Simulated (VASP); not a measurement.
All values below come from PBE GGA, VASP's PBE PAW potentials (set 64) (plane waves; VASP).

VASP input:

### KPOINTS
```
Automatic mesh
0
Gamma
5 5 1
0 0 0
```

### INCAR
```
ALGO=Normal
DIPOL=0.5 0.5 0.5
EDIFF=1E-6
ENCUT=450
GGA=PE
IDIPOL=3
ISMEAR=0
LASPH=T
LCHARG=F
LDIPOL=T
LMAXMIX=4
LORBIT=11
LREAL=F
LVHAR=T
LWAVE=F
NELM=100
NELMIN=4
PREC=Normal
SIGMA=0.05
SYSTEM=BaF2(111) slab
```

**POSCAR**
```
BaF2(111) slab
1
    4.4466162981     0.0000000000     0.0000000000
   -2.2233081490     3.8508826103     0.0000000000
    0.0000000000     0.0000000000    29.7366170474
F Ba
8 4
Direct
  0.3333330000   0.6666670000   0.2883477880
  0.0000000000   0.0000000000   0.4068462102
  0.6666670000   0.3333330000   0.3477667439
  0.6666670000   0.3333330000   0.5305170519
  0.3333330000   0.6666670000   0.4694829481
  0.3333330000   0.6666670000   0.6522332561
  0.0000000000   0.0000000000   0.5931537898
  0.6666670000   0.3333330000   0.7116522120
  0.0000000000   0.0000000000   0.3164884787
  0.6666670000   0.3333330000   0.4384539131
  0.3333330000   0.6666670000   0.5615460869
  0.0000000000   0.0000000000   0.6835115213
```

POTCAR, in this order: F Ba_sv (PBE.64 set). Program: vasp_std. Read from the step before: WAVECAR.

The run wrote:

OSZICAR:
```
       N       E                     dE             d eps       ncg     rms          rms(c)
DAV:   1    -0.679542566851E+02   -0.67954E+02   -0.69147E-04   762   0.216E-01    0.449E-02
DAV:   2    -0.679542058314E+02    0.50854E-04   -0.25358E-04   755   0.114E-01    0.108E-02
DAV:   3    -0.679542058894E+02   -0.58016E-07   -0.66948E-05   652   0.458E-02    0.816E-03
DAV:   4    -0.679542042233E+02    0.16662E-05   -0.68680E-06   628   0.172E-02    0.328E-03
DAV:   5    -0.679542027652E+02    0.14581E-05   -0.35118E-06   540   0.127E-02    0.279E-03
DAV:   6    -0.679542023040E+02    0.46115E-06   -0.93551E-07   420   0.944E-03
   1 F= -.67954202E+02 E0= -.67954202E+02  d E =-.156521E-10
```

**OUTCAR**
```
------------------------ aborting loop because EDIFF is reached ----------------------------------------
  FORCE on cell =-STRESS in cart. coord.  units (eV):
  Direction    XX          YY          ZZ          XY          YZ          ZX
  --------------------------------------------------------------------------------------
  Total       -4.4374243     -4.4374242     -2.9905248     -0.0000000      0.0000000      0.0000000
  in kB      -13.9623991    -13.9623987     -9.4097155     -0.0000000      0.0000000      0.0000000
  external PRESSURE =     -12.4448378 kB  Pullay stress =       0.0000000 kB
  volume of cell :      509.19
      direct lattice vectors                 reciprocal lattice vectors
     4.446616298  0.000000000  0.000000000     0.224890104  0.129840364  0.000000000
    -2.223308149  3.850882610  0.000000000     0.000000000  0.259680728  0.000000000
     0.000000000  0.000000000 29.736617047     0.000000000  0.000000000  0.033628573
 POSITION                                       TOTAL-FORCE (eV/Angst)
 -----------------------------------------------------------------------------------
     -0.00000      2.56726      8.57449        -0.000000     -0.000000      0.021346
      0.00000      0.00000     12.09823         0.000000      0.000000      0.025779
      2.22331      1.28363     10.34141         0.000000      0.000000      0.007796
      2.22331      1.28363     15.77578        -0.000000      0.000000      0.016923
     -0.00000      2.56726     13.96083         0.000000     -0.000000     -0.016923
     -0.00000      2.56726     19.39521        -0.000000     -0.000000     -0.007796
      0.00000      0.00000     17.63839         0.000000      0.000000     -0.025779
      2.22331      1.28363     21.16213         0.000000      0.000000     -0.021346
      0.00000      0.00000      9.41130         0.000000      0.000000      0.007755
      2.22331      1.28363     13.03814         0.000000     -0.000000      0.002567
     -0.00000      2.56726     16.69848        -0.000000      0.000000     -0.002567
      0.00000      0.00000     20.32532         0.000000     -0.000000     -0.007755
 -----------------------------------------------------------------------------------
    total drift:                                0.000000      0.000000      0.000000
  FREE ENERGIE OF THE ION-ELECTRON SYSTEM (eV)
  ---------------------------------------------------
  free  energy   TOTEN  =       -67.9542023040 eV

  energy  without entropy=      -67.9542023040  energy(sigma->0) =      -67.95420230

 total charge

# of ion       s       p       d       tot
------------------------------------------
    1        1.747   4.346   0.000   6.093
    2        1.747   4.359   0.000   6.106
    3        1.747   4.360   0.000   6.107
    4        1.747   4.358   0.000   6.105
    5        1.747   4.358   0.000   6.105
    6        1.747   4.360   0.000   6.107
    7        1.747   4.359   0.000   6.106
    8        1.747   4.346   0.000   6.093
    9        1.994   5.637   0.207   7.838
   10        1.996   5.645   0.208   7.849
   11        1.996   5.645   0.208   7.849
   12        1.994   5.637   0.207   7.838
--------------------------------------------------
tot         21.957  57.409   0.830  80.196
```
(Selected blocks of OUTCAR.)

At this cut-off the stress carries a Pulay error, which pulls relaxed volumes low.

The cell is a thin slab with vacuum, built from BaF2 (fluorite): (111) face.
